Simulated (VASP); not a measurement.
Data:

```
Mg3Sb2
1.0
    4.50289     0.00000     0.00000
   -2.25145     3.89962     0.00000
    0.00000     0.00000     7.10327
Mg Sb
3 2
Direct
  0.00000   0.00000   0.00000
  0.33333   0.66667   0.36731
  0.66667   0.33333   0.63269
  0.33333   0.66667   0.77587
  0.66667   0.33333   0.22413
```

All values below come from LDA (Ceperley-Alder, Perdew-Zunger), VASP's LDA PAW potentials (set 64) (plane waves; VASP). Numerical set-up: 400 eV cut-off, 13×13×7 Γ-centred mesh, Gaussian smearing of 0.010 eV, potentials Mg Sb.

**Question.** Estimate the energy per atom (σ→0).

**Answer.** 
The energy per atom (σ→0) is -3.419 eV/atom.

Only differences to runs with the same potentials and settings are physical.

The structure comes from a computed database's Mg3Sb2 entry (P-3m1); how it stands against other phases isn't given here. It was relaxed first.
